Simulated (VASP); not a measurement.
A run of VASP 6.6.1 is set up as follows.

File INCAR:

```
SYSTEM = AlCl3
ALGO = Normal
EDIFF = 1E-7
ENCUT = 400
GGA = RP
ISIF = 2
ISMEAR = 0
ISYM = 0
IVDW = 12
LASPH = .True.
LCHARG = .False.
LREAL = .False.
LWAVE = .False.
NELM = 80
PREC = Accurate
SIGMA = 0.01
```

Contents of KPOINTS:

```
k-points
0
Gamma
  1 1 1
  0 0 0
```

POSCAR

```
AlCl3                                   
1.0
   13.5921454378      0.0000000000      0.0000000000
    0.0000000000     14.0921454378      0.0000000000
    0.0000000000      0.0000000000     14.5921454378
  Al              Cl            
     1     3
Selective dynamics
Direct
     0.5000029314999992    0.5035457477000023    0.5000010721999999   F   F   F
     0.4080727620527164    0.4297997162867225    0.5886259253939130   T   T   T
     0.5326470049232225    0.4477801712194430    0.3718058070413210   T   T   T
     0.5592762996596191    0.6330650595797384    0.5395678843509024   T   T   T
```

Potentials or basis: VASP PAW PBE potentials, release 64 (Al, Cl).

Command:

```bash
$ cat potpaw_PBE.64/Al/POTCAR potpaw_PBE.64/Cl/POTCAR > POTCAR
$ mpirun -np 1 vasp_gam > vasp.out
```

(1) What does it give for the dispersion energy per atom?

(2) Estimate the largest force.

(3) Predict the gap between the frontier levels.

## Answers

(1) -0.252 eV.

(2) 0.034 eV/Å.

(3) 5.72 eV.

Caveat: the PAW data sets were made with another functional, which shifts forces and pressure a little.

Time and hardware: the RPBE+D3(BJ) single point behind this (4 atoms in its input) needed 2.4 min on one MPI rank of AMD EPYC 7R13 (Zen 3). The host was shared with other jobs, which can slow a run.
